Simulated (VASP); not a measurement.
# LaN (Pm-3m) in VASP: further runs

The runs below take LaN through single point, with PBEsol, PBEsol+D3(BJ).

Everything below comes from runs of VASP 6.6.1. Logs are shortened: lines on timing, memory, paths and dates and some standing lists are left out, and cuts for length are marked.

### 1 The cell of the first run

It takes space group Pm-3m (No. 221, cubic). The conventional cell has a = 3.166 Å, b = 3.166 Å, c = 3.166 Å, α = 90.00°, β = 90.00°, γ = 90.00°. La (site symmetry m-3m) has 8 N at 2.74 Å and 6 La at 3.17 Å within 3.6 Å. Within 3.6 Å of N (site symmetry m-3m) lie 8 La at 2.74 Å and 6 N at 3.17 Å.

### 2 Single point, PBEsol

Contents of INCAR:

```
PREC     = Accurate       # precision mode
ENCUT    = 600            # plane-wave cutoff, eV
EDIFF    = 1E-6           # SCF threshold, eV
ISMEAR   = -1             # smearing method
SIGMA    = 0.02           # smearing width, eV
LREAL    = F              # projectors in reciprocal space
LASPH    = T              # aspherical terms in the spheres
NELM     = 200            # most SCF steps
ALGO     = Normal         # electronic algorithm
ISIF     = 2              # what is computed and relaxed
LWAVE    = F              # write WAVECAR
LCHARG   = F              # write CHGCAR
GGA      = PS             # functional
NBANDS   = 15             # bands
GGA_COMPAT= F            
LMAXMIX  = 6              # l up to which the mixer works
```

Contents of KPOINTS:

```
regular mesh
0
Gamma
  4 4 4
```

Contents of POSCAR:

```
LaN
1.0
    3.1661152769      0.0000000000      0.0000000000
    0.0000000000      3.1661152769      0.0000000000
    0.0000000000      0.0000000000      3.1661152769
La N
1 1
Direct
    0.0000000000      0.0000000000      0.0000000000
    0.5000000000      0.5000000000      0.5000000000
```

Potentials or basis: VASP PAW PBE potentials, release 64 (La, N).

Command:

```sh
cat potpaw_PBE.64/La/POTCAR potpaw_PBE.64/N/POTCAR > POTCAR
mpirun -np 1 vasp_std > vasp.out
```

OUTCAR:

```text
PREC = Accurate
   ENCUT = 600
   EDIFF = 1E-6
   ISMEAR = -1
   LREAL = F
   LASPH = T
   NELM = 200
   ISIF = 2
   GGA = PS

 ion  position               nearest neighbor table
   1  0.000  0.000  0.000-
   2  0.500  0.500  0.500-

  LATTYP: Found a simple cubic cell.
 ALAT       =     3.1661152769

  Lattice vectors:

 A1 = (   3.1661152769,   0.0000000000,   0.0000000000)
 A2 = (   0.0000000000,   3.1661152769,   0.0000000000)
 A3 = (   0.0000000000,   0.0000000000,   3.1661152769)

Analysis of symmetry for initial positions (statically):
=====================================================================
 Subroutine PRICEL returns:
 Original cell was already a primitive cell.

 Routine SETGRP: Setting up the symmetry group for a
 simple cubic supercell.

 Subroutine GETGRP returns: Found 48 space group operations
 (whereof 48 operations were pure point group operations)
 out of a pool of 48 trial point group operations.

The static configuration has the point symmetry O_h .

Analysis of symmetry for dynamics (positions and initial velocities):
=====================================================================
 Subroutine PRICEL returns:
 Original cell was already a primitive cell.

 Routine SETGRP: Setting up the symmetry group for a
 simple cubic supercell.

 Subroutine GETGRP returns: Found 48 space group operations
 (whereof 48 operations were pure point group operations)
 out of a pool of 48 trial point group operations.

The dynamic configuration has the point symmetry O_h .

 Subroutine INISYM returns: Found 48 space group operations
 (whereof 48 operations are pure point group operations),
 and found     1 'primitive' translations

----------------------------------------------------------------------------------------

                                     Primitive cell

  volume of cell :      31.7380

  direct lattice vectors                    reciprocal lattice vectors
     3.166115277  0.000000000  0.000000000     0.315844469  0.000000000  0.000000000
     0.000000000  3.166115277  0.000000000     0.000000000  0.315844469  0.000000000
     0.000000000  0.000000000  3.166115277     0.000000000  0.000000000  0.315844469

  length of vectors
     3.166115277  3.166115277  3.166115277     0.315844469  0.315844469  0.315844469

  position of ions in fractional coordinates (direct lattice)
     0.000000000  0.000000000  0.000000000
[... 70 lines left out ...]
   ISYM   =      2    0-nonsym 1-usesym 2-fastsym
   POTIM  = 0.5000    time-step for ionic-motion
   TEBEG  =    0.0;   TEEND  =   0.0 temperature during run
   PSTRESS=    0.0 pullay stress
   NELECT =      16.0000    total number of electrons
   NUPDOWN=      -1.0000    fix difference up-down
   EMIN   =  10.00;   EMAX   =-10.00  energy-range for DOS
   EFERMI =   0.00;   METHOD = LEGACY
   ISMEAR =    -1;   SIGMA  =   0.02  broadening in eV -4-tet -1-fermi 0-gaus
   EFERMI_NEDOS =   21; number of points for ismear=-14 and -15
   IALGO  =     38    algorithm
   IMIX   =      4    mixing-type and parameters
     AMIX     =   0.40;   BMIX     =  1.00
     AMIX_MAG =   1.60;   BMIX_MAG =  1.00
  volume/ion in A,a.u.               =      15.87       107.09
  Fermi-wavevector in a.u.,A,eV,Ry     =   1.302931  2.462183 23.097649  1.697629
  Thomas-Fermi vector in A             =   2.433967
   LORBIT       =      0    0 simple, 1 ext, 2 COOP (PROOUT), +10 PAW based schemes
   GGA     = PS    functional components
   LHFCALC =     F    Hartree Fock is set to
   AEXX    =    0.0000 exact exchange contribution
   IVDW    =     0    specifies the selected vdW correction
   LEPSILON=     F    determine dielectric tensor
   LRPA    =     F    only Hartree local field effects (RPA)
 non-spin polarized calculation
  energy-cutoff  :      600.00
  volume of cell :       31.74
 maximum number of plane-waves:      1074
 NGX is ok and might be reduce to    28
   NGX = 13   NGY = 13   NGZ = 13

 number of electron      15.9999998 magnetization

 Free energy of the ion-electron system (eV)
  ---------------------------------------------------
  ext. energy  EPLUGINS =         0.00000000
  ---------------------------------------------------
  free energy    TOTEN  =       -15.66861798 eV

  energy without entropy =      -15.66517446  energy(sigma->0) =      -15.66689622

 E-fermi :   9.7340     XC(G=0): -11.7476

 val. band max:        9.7156728554   @ k =   0.5000   0.5000   0.0000
 cond. band min:       9.7500547499   @ k =   0.2500   0.0000   0.0000
 fundamental gap:      0.0343818945
 Fermi energy:         9.7340073144

 k-point     1 :       0.0000    0.0000    0.0000
  band No.  band energies     occupation
      1     -22.2408      2.00000
      2      -4.5274      2.00000
      3      -4.5274      2.00000
      4      -4.5274      2.00000
      5      -2.4307      2.00000
      6       9.2901      2.00000
      7       9.2901      2.00000
      8      10.1045      0.00000
      9      10.1045      0.00000
     10      10.1045      0.00000
     11      13.1905      0.00000
     12      13.1905      0.00000
     13      13.1905      0.00000
     14      13.8379      0.00000
[... 149 lines left out ...]
      2      -6.3366      2.00000
      3      -6.3366      2.00000
      4      -6.3366      2.00000
      5      -1.3928      2.00000
      6       5.6144      2.00000
      7       5.6144      2.00000
      8       5.6144      2.00000
      9      13.3402      0.00000
     10      13.3402      0.00000
     11      13.3402      0.00000
     12      13.7678      0.00000
     13      13.8550      0.00000
     14      13.8550      0.00000
     15      13.8550      0.00000

------------------------ aborting loop because EDIFF is reached ----------------------------------------

  FORCE on cell =-STRESS in cart. coord.  units (eV):
  Direction    XX          YY          ZZ          XY          YZ          ZX
  --------------------------------------------------------------------------------------
  -------------------------------------------------------------------------------------
  Total       -1.1902016     -1.1902016     -1.1902016     -0.0000000      0.0000000      0.0000000
  in kB      -60.0829101    -60.0829101    -60.0829101     -0.0000000      0.0000000      0.0000000
  external PRESSURE =     -60.0829101 kB  Pullay stress =       0.0000000 kB

 VOLUME and BASIS-vectors are now :
 -----------------------------------------------------------------------------
  energy-cutoff  :      600.00
  volume of cell :       31.74
      direct lattice vectors                 reciprocal lattice vectors
     3.166115277  0.000000000  0.000000000     0.315844469  0.000000000  0.000000000
     0.000000000  3.166115277  0.000000000     0.000000000  0.315844469  0.000000000
     0.000000000  0.000000000  3.166115277     0.000000000  0.000000000  0.315844469

 POSITION                                       TOTAL-FORCE (eV/Angst)
 -----------------------------------------------------------------------------------
      0.00000      0.00000      0.00000         0.000000      0.000000      0.000000
      1.58306      1.58306      1.58306         0.000000      0.000000      0.000000
 -----------------------------------------------------------------------------------
    total drift:                                0.000000      0.000000      0.000000

  FREE ENERGIE OF THE ION-ELECTRON SYSTEM (eV)
  ---------------------------------------------------
  free  energy   TOTEN  =       -15.6686179762 eV

  energy  without entropy=      -15.6651744592  energy(sigma->0) =      -15.66689622
```

OSZICAR:

```text
N       E                     dE             d eps       ncg     rms          rms(c)
DAV:   1     0.124064622197E+03    0.12406E+03   -0.69427E+03   340   0.189E+03
DAV:   2    -0.428347341969E+00   -0.12449E+03   -0.10549E+03   362   0.239E+02
DAV:   3    -0.166776601072E+02   -0.16249E+02   -0.15504E+02   422   0.109E+02
DAV:   4    -0.173678498612E+02   -0.69019E+00   -0.67675E+00   470   0.198E+01
DAV:   5    -0.174122128575E+02   -0.44363E-01   -0.44322E-01   436   0.472E+00    0.767E+00
DAV:   6    -0.161680173726E+02    0.12442E+01   -0.17766E+01   517   0.243E+01    0.570E+00
DAV:   7    -0.157097781811E+02    0.45824E+00   -0.25984E+00   524   0.140E+01    0.209E+00
DAV:   8    -0.156745244331E+02    0.35254E-01   -0.19014E-01   453   0.376E+00    0.678E-01
DAV:   9    -0.156691272556E+02    0.53972E-02   -0.35787E-02   488   0.158E+00    0.300E-01
DAV:  10    -0.156684554751E+02    0.67178E-03   -0.49189E-03   437   0.435E-01    0.174E-01
DAV:  11    -0.156686738392E+02   -0.21836E-03   -0.14828E-03   439   0.415E-01    0.838E-02
DAV:  12    -0.156685930743E+02    0.80765E-04   -0.37728E-04   533   0.113E-01    0.247E-02
DAV:  13    -0.156686013861E+02   -0.83119E-05   -0.22991E-05   444   0.468E-02    0.179E-02
DAV:  14    -0.156686175805E+02   -0.16194E-04   -0.13810E-04   408   0.976E-02    0.788E-03
DAV:  15    -0.156686177045E+02   -0.12406E-06   -0.15585E-05   502   0.378E-02    0.325E-03
DAV:  16    -0.156686179762E+02   -0.27169E-06   -0.34084E-06   275   0.126E-02
   1 F= -.15668618E+02 E0= -.15666896E+02  d E =-.344352E-02
```

It took 24 s on 1 thread of Intel Xeon 8259CL, shared host; peak memory 0.17 GiB.

Results:

```yaml
Free_energy: -15.6686 eV
Pressure: -6.0 GPa
Band_gap_on_the_k_mesh: zero (bands 8 and 9 overlap by 0.35 eV)
```

Levels at points of the mesh, in eV from the Fermi level:
| k point | band 5 | band 6 | band 7 | band 8 | band 9 | band 10 | band 11 | band 12 |
| --- | --- | --- | --- | --- | --- | --- | --- | --- |
| (0.00, 0.00, 0.00) | -12.16 | -0.44 | -0.44 | 0.37 | 0.37 | 0.37 | 3.46 | 3.46 |
| (0.50, 0.00, 0.00) | -10.19 | -3.21 | -0.85 | -0.85 | 0.68 | 2.64 | 3.20 | 3.61 |
| (0.50, 0.50, 0.00) | -11.96 | -0.83 | -0.83 | -0.02 | 1.77 | 3.06 | 3.49 | 3.49 |
| (0.50, 0.50, 0.50) | -11.13 | -4.12 | -4.12 | -4.12 | 3.61 | 3.61 | 3.61 | 4.03 |

Caveat: the k points lie up to 0.50 Å⁻¹ apart; the PAW data sets were made with another functional, which shifts forces and pressure a little; spin-orbit coupling is left out, which moves the levels of the heavy elements.

### 3 Single point, PBEsol+D3(BJ)

Contents of INCAR:

```
SYSTEM = LaN
PREC = Accurate
ENCUT = 600
EDIFF = 1E-6
ISMEAR = -1
SIGMA = 0.02
LREAL = .FALSE.
LASPH = .TRUE.
NELM = 200
ALGO = Normal
ISIF = 2
LWAVE = .FALSE.
LCHARG = .FALSE.
GGA = PS
IVDW = 12
NBANDS = 15
GGA_COMPAT = .FALSE.
LMAXMIX = 6
```

Contents of KPOINTS:

```
Automatic mesh
0
G
  6 6 6
  0 0 0
```

POSCAR is that of step 2.

Potentials or basis: VASP PAW PBE potentials, release 64 (La, N).

Command:

```sh
cat potpaw_PBE.64/La/POTCAR potpaw_PBE.64/N/POTCAR > POTCAR
mpirun -np 1 vasp_std > vasp.out
```

Wall time 43 s (1 thread of Intel Xeon 8259CL, shared host); peak memory 0.18 GiB.

The run converged. Its results:

* Free energy: -16.5051 eV
* Pressure: -9.8 GPa
* Band gap on the k mesh: zero (bands 8 and 9 overlap by 0.29 eV)
* Dispersion energy per atom: -0.420 eV

Levels at points of the mesh, in eV from the Fermi level:
| k point | band 6 | band 7 | band 8 | band 9 | band 10 | band 11 |
| --- | --- | --- | --- | --- | --- | --- |
| (0.00, 0.00, 0.00) | -0.56 | -0.56 | 0.28 | 0.28 | 0.28 | 3.35 |
| (0.50, 0.00, 0.00) | -3.31 | -0.95 | -0.95 | 0.56 | 2.54 | 3.10 |
| (0.50, 0.50, 0.00) | -0.93 | -0.93 | -0.11 | 1.65 | 2.95 | 3.38 |
| (0.50, 0.50, 0.50) | -4.22 | -4.22 | -4.22 | 3.50 | 3.50 | 3.50 |

Caveat: the cell stands under tension; the PAW data sets were made with another functional, which shifts forces and pressure a little; spin-orbit coupling is left out, which moves the levels of the heavy elements.
